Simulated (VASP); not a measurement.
```yaml
crystal:
  lattice:
    - [0.00000, 3.29490, 3.29490]
    - [3.29490, 0.00000, 3.29490]
    - [3.29490, 3.29490, 0.00000]
  atoms:
    - { symbol: Sn, position: [0.00000, 0.00000, 0.00000] }
    - { symbol: Sn, position: [0.25000, 0.25000, 0.25000] }
```

The numbers are results of optB86b-vdW, VASP's PBE PAW potentials (set 64) (plane waves; VASP), not measurements. Settings: 520 eV cut-off, 10×10×10 Γ-centred mesh, first-order Methfessel-Paxton smearing of 0.10 eV, potentials Sn_d.

Unless said otherwise, spin-orbit coupling is left out, though it shifts the bands of the heavy elements here.

What does the run give for the energy per atom (σ→0), band gap (on the k-mesh) with the smallest direct gap where there is one?

```yaml
band gap (on the k-mesh): none (metal, semimetal or under 0.01 eV)
energy per atom (σ→0): -0.673 eV/atom
```

The absolute energy has meaning only against runs of the same code, potentials and settings.

The compound is Sn in the diamond structure, grey tin, stable below 13 °C. It was relaxed first.
